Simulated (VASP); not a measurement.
# HfIrO3 (Pm-3m) in VASP: single point with r2SCAN

Aim: the single point of HfIrO3 with r2SCAN.

Everything below comes from runs of VASP 6.6.1. Logs are shortened: lines on timing, memory, paths and dates and some standing lists are left out, and cuts for length are marked.

### 1 The cell of the first run

It takes space group Pm-3m (No. 221, cubic). The conventional cell has a = 3.782 Å, b = 3.782 Å, c = 3.782 Å, α = 90.00°, β = 90.00°, γ = 90.00°. Ir (site symmetry m-3m) has 12 O at 2.67 Å and 8 Hf at 3.28 Å within 3.5 Å. Within 2.5 Å of O (site symmetry 4/mmm) lie 2 Hf at 1.89 Å. Within 2.5 Å of Hf (site symmetry m-3m) lie 6 O at 1.89 Å.

### 2 Single point, r2SCAN

File POSCAR:

```
HfIrO3
1.0
    3.7824170000      0.0000000000      0.0000000000
    0.0000000000      3.7824170000      0.0000000000
    0.0000000000      0.0000000000      3.7824170000
Ir O Hf
1 3 1
Direct
    0.0000000000      0.0000000000      0.0000000000
    0.0000000000      0.5000000000      0.5000000000
    0.5000000000      0.0000000000      0.5000000000
    0.5000000000      0.5000000000      0.0000000000
    0.5000000000      0.5000000000      0.5000000000
```

File INCAR.step1:

```
SYSTEM = HfIrO3
PREC = Accurate
ENCUT = 660
ISMEAR = -1
SIGMA = 0.1
LREAL = .FALSE.
LASPH = .TRUE.
NELM = 120
NBANDS = 26
GGA = PE
ALGO = Normal
EDIFF = 1E-5
LWAVE = .TRUE.
LCHARG = .FALSE.
GGA_COMPAT = .FALSE.
```

File INCAR.step2:

```
SYSTEM = HfIrO3
PREC = Accurate
ENCUT = 660
EDIFF = 1E-6
ISMEAR = -1
SIGMA = 0.1
LREAL = .FALSE.
LASPH = .TRUE.
NELM = 120
ALGO = Normal
ISIF = 2
LWAVE = .FALSE.
LCHARG = .TRUE.
METAGGA = R2SCAN
LMIXTAU = .TRUE.
LELF = .TRUE.
LVHAR = .TRUE.
NBANDS = 26
ISTART = 1
GGA_COMPAT = .FALSE.
```

File KPOINTS:

```
Automatic mesh
0
G
  9 9 9
  0 0 0
```

Potentials or basis: VASP PAW PBE potentials, release 64 (Ir, O, Hf_pv).

The run is started by

```bash
$ cat potpaw_PBE.64/Ir/POTCAR potpaw_PBE.64/O/POTCAR potpaw_PBE.64/Hf_pv/POTCAR > POTCAR
$ cp INCAR.step1 INCAR
$ mpirun -np 1 vasp_std > vasp.out
$ cp INCAR.step2 INCAR
$ mpirun -np 1 vasp_std > vasp.out
```

OUTCAR:

```text
SYSTEM = HfIrO3
   PREC = Accurate
   ENCUT = 660
   EDIFF = 1E-6
   ISMEAR = -1
   LREAL = .FALSE.
   LASPH = .TRUE.
   NELM = 120
   ISIF = 2
   METAGGA = R2SCAN
   ISTART = 1

 ion  position               nearest neighbor table
   1  0.000  0.000  0.000-   2 2.67   3 2.67   4 2.67   2 2.67   3 2.67   2 2.67   4 2.67   2 2.67
                             3 2.67   4 2.67   3 2.67   4 2.67   5 3.28   5 3.28   5 3.28   5 3.28
   2  0.000  0.500  0.500-   5 1.89   5 1.89   1 2.67   1 2.67   1 2.67   1 2.67
   3  0.500  0.000  0.500-   5 1.89   5 1.89   1 2.67   1 2.67   1 2.67   1 2.67
   4  0.500  0.500  0.000-   5 1.89   5 1.89   1 2.67   1 2.67   1 2.67   1 2.67
   5  0.500  0.500  0.500-   2 1.89   3 1.89   4 1.89   4 1.89   3 1.89   2 1.89   1 3.28   1 3.28
                             1 3.28   1 3.28   1 3.28   1 3.28   1 3.28   1 3.28

  LATTYP: Found a simple cubic cell.
 ALAT       =     3.7824170000

  Lattice vectors:

 A1 = (   3.7824170000,   0.0000000000,   0.0000000000)
 A2 = (   0.0000000000,   3.7824170000,   0.0000000000)
 A3 = (   0.0000000000,   0.0000000000,   3.7824170000)

Analysis of symmetry for initial positions (statically):
=====================================================================
 Subroutine PRICEL returns:
 Original cell was already a primitive cell.

 Routine SETGRP: Setting up the symmetry group for a
 simple cubic supercell.

 Subroutine GETGRP returns: Found 48 space group operations
 (whereof 48 operations were pure point group operations)
 out of a pool of 48 trial point group operations.

The static configuration has the point symmetry O_h .

Analysis of symmetry for dynamics (positions and initial velocities):
=====================================================================
 Subroutine PRICEL returns:
 Original cell was already a primitive cell.

 Routine SETGRP: Setting up the symmetry group for a
 simple cubic supercell.

 Subroutine GETGRP returns: Found 48 space group operations
 (whereof 48 operations were pure point group operations)
 out of a pool of 48 trial point group operations.

The dynamic configuration has the point symmetry O_h .

 Subroutine INISYM returns: Found 48 space group operations
 (whereof 48 operations are pure point group operations),
 and found     1 'primitive' translations

----------------------------------------------------------------------------------------

                                     Primitive cell

  volume of cell :      54.1138

  direct lattice vectors                    reciprocal lattice vectors
[... 91 lines left out ...]
   ENCUT  =  660.0 eV  48.51 Ry    6.96 a.u.   7.92  7.92  7.92*2*pi/ulx,y,z
   NELM   =    120;   NELMIN=  2; NELMDL=  0     # of ELM steps
   EDIFF  = 0.1E-05   stopping-criterion for ELM
   LREAL  =      F    real-space projection
   EDIFFG = 0.1E-04   stopping-criterion for IOM
   NSW    =      0    number of steps for IOM
   IBRION =     -1    ionic relax: 0-MD 1-quasi-New 2-CG
   NFREE  =      0    steps in history (QN), initial steepest desc. (CG)
   ISIF   =      2    stress and relaxation
   ISYM   =      2    0-nonsym 1-usesym 2-fastsym
   POTIM  = 0.5000    time-step for ionic-motion
   TEBEG  =    0.0;   TEEND  =   0.0 temperature during run
   PSTRESS=    0.0 pullay stress
   NELECT =      37.0000    total number of electrons
   NUPDOWN=      -1.0000    fix difference up-down
   EMIN   =  10.00;   EMAX   =-10.00  energy-range for DOS
   EFERMI =   0.00;   METHOD = LEGACY
   ISMEAR =    -1;   SIGMA  =   0.10  broadening in eV -4-tet -1-fermi 0-gaus
   EFERMI_NEDOS =   21; number of points for ismear=-14 and -15
   IALGO  =     38    algorithm
   IMIX   =      4    mixing-type and parameters
     AMIX     =   0.40;   BMIX     =  1.00
     AMIX_MAG =   1.60;   BMIX_MAG =  1.00
  volume/ion in A,a.u.               =      10.82        73.04
  Fermi-wavevector in a.u.,A,eV,Ry     =   1.442246  2.725450 28.301117  2.080073
  Thomas-Fermi vector in A             =   2.560788
   LORBIT       =      0    0 simple, 1 ext, 2 COOP (PROOUT), +10 PAW based schemes
   METAGGA = R2SCAN    functional components
   LHFCALC =     F    Hartree Fock is set to
   AEXX    =    0.0000 exact exchange contribution
   IVDW    =     0    specifies the selected vdW correction
   LEPSILON=     F    determine dielectric tensor
   LRPA    =     F    only Hartree local field effects (RPA)
 non-spin polarized calculation
  energy-cutoff  :      660.00
  volume of cell :       54.11
 maximum number of plane-waves:      2103
 NGX is ok and might be reduce to    32
   NGX = 15   NGY = 15   NGZ = 15

 number of electron      37.0000021 magnetization

 Free energy of the ion-electron system (eV)
  ---------------------------------------------------
  ext. energy  EPLUGINS =         0.00000000
  ---------------------------------------------------
  free energy    TOTEN  =      -119.76212875 eV

  energy without entropy =     -119.58295127  energy(sigma->0) =     -119.67254001

 E-fermi :   5.4616     XC(G=0): -13.1519

 val. band max:        5.4423313329   @ k =   0.2222   0.2222   0.0000
 cond. band min:       5.4620905608   @ k =   0.2222   0.2222   0.1111
 fundamental gap:      0.0197592278
 Fermi energy:         5.4616224925

 k-point     1 :       0.0000    0.0000    0.0000
  band No.  band energies     occupation
      1     -24.5543      2.00000
      2     -24.5543      2.00000
      3     -24.5543      2.00000
      4     -15.2754      2.00000
      5     -14.4392      2.00000
      6     -14.4392      2.00000
[... 685 lines left out ...]
     25      14.2234      0.00000
     26      15.4743      0.00000

 [... further k-points ...]
[... 5 lines left out ...]
  --------------------------------------------------------------------------------------
  -------------------------------------------------------------------------------------
  Total       19.2008045     19.2008045     19.2008045      0.0000000     -0.0000000      0.0000000
  in kB      568.4886376    568.4886376    568.4886376      0.0000000     -0.0000000      0.0000000
  external PRESSURE =     568.4886376 kB  Pullay stress =       0.0000000 kB

 VOLUME and BASIS-vectors are now :
 -----------------------------------------------------------------------------
  energy-cutoff  :      660.00
  volume of cell :       54.11
      direct lattice vectors                 reciprocal lattice vectors
     3.782417000  0.000000000  0.000000000     0.264381214  0.000000000  0.000000000
     0.000000000  3.782417000  0.000000000     0.000000000  0.264381214  0.000000000
     0.000000000  0.000000000  3.782417000     0.000000000  0.000000000  0.264381214

 POSITION                                       TOTAL-FORCE (eV/Angst)
 -----------------------------------------------------------------------------------
      0.00000      0.00000      0.00000         0.000000      0.000000      0.000000
      0.00000      1.89121      1.89121         0.000000      0.000000      0.000000
      1.89121      0.00000      1.89121         0.000000      0.000000      0.000000
      1.89121      1.89121      0.00000         0.000000      0.000000      0.000000
      1.89121      1.89121      1.89121         0.000000      0.000000      0.000000
 -----------------------------------------------------------------------------------
    total drift:                                0.000000     -0.000000     -0.000000

  FREE ENERGIE OF THE ION-ELECTRON SYSTEM (eV)
  ---------------------------------------------------
  free  energy   TOTEN  =      -119.7621287452 eV

  energy  without entropy=     -119.5829512678  energy(sigma->0) =     -119.67254001
```

OUTCAR.step1:

```text
SYSTEM = HfIrO3
   PREC = Accurate
   ENCUT = 660
   ISMEAR = -1
   LREAL = .FALSE.
   LASPH = .TRUE.
[... 930 lines left out ...]
      1.89121      0.00000      1.89121         0.000000      0.000000      0.000000
      1.89121      1.89121      0.00000         0.000000      0.000000      0.000000
      1.89121      1.89121      1.89121         0.000000      0.000000      0.000000
 -----------------------------------------------------------------------------------
    total drift:                                0.000000     -0.000000     -0.000000

  FREE ENERGIE OF THE ION-ELECTRON SYSTEM (eV)
  ---------------------------------------------------
  free  energy   TOTEN  =       -36.8541398656 eV

  energy  without entropy=      -36.6630594427  energy(sigma->0) =      -36.75859965
```

OSZICAR.step1:

```text
N       E                     dE             d eps       ncg     rms          rms(c)
DAV:   1     0.343172535799E+03    0.34317E+03   -0.22163E+04  1820   0.169E+03
DAV:   2    -0.169339653562E+02   -0.36011E+03   -0.34172E+03  1930   0.425E+02
DAV:   3    -0.449131968672E+02   -0.27979E+02   -0.27074E+02  2342   0.114E+02
DAV:   4    -0.455776327989E+02   -0.66444E+00   -0.66018E+00  2090   0.177E+01
DAV:   5    -0.455933355295E+02   -0.15703E-01   -0.15692E-01  2230   0.268E+00    0.116E+02
DAV:   6    -0.384609350895E+02    0.71324E+01   -0.46044E+01  2340   0.485E+01    0.844E+01
DAV:   7    -0.386837663983E+02   -0.22283E+00   -0.23744E+01  2642   0.485E+01    0.467E+01
DAV:   8    -0.368359399171E+02    0.18478E+01   -0.46255E+00  2262   0.165E+01    0.392E+00
DAV:   9    -0.368548578239E+02   -0.18918E-01   -0.24860E-01  1946   0.299E+00    0.249E+00
DAV:  10    -0.368555486403E+02   -0.69082E-03   -0.23499E-02  2214   0.119E+00    0.194E+00
DAV:  11    -0.368541546758E+02    0.13940E-02   -0.58632E-03  2302   0.672E-01    0.102E-01
DAV:  12    -0.368541461384E+02    0.85374E-05   -0.35955E-04  2528   0.158E-01    0.125E-01
DAV:  13    -0.368541398656E+02    0.62728E-05   -0.31079E-05  1820   0.548E-02
   1 F= -.36854140E+02 E0= -.36758600E+02  d E =-.191080E+00
```

Run time: 3.1 min. Hardware: 1 thread of Intel Xeon 8481C, shared host; peak memory 0.23 GiB.

What came out:

| Item | Value |
| --- | --- |
| Free energy | -119.7621 eV |
| Pressure | 56.8 GPa |
| Band gap on the k mesh | zero (an odd number of electrons rules out a gap without spin polarisation) |

Caveat: the cell stands under pressure; the PAW data sets were made with another functional, which shifts forces and pressure a little; spin-orbit coupling is left out, which moves the levels of the heavy elements; an odd number of electrons without spin polarisation forces a metal; a magnetic or distorted state may lie lower.
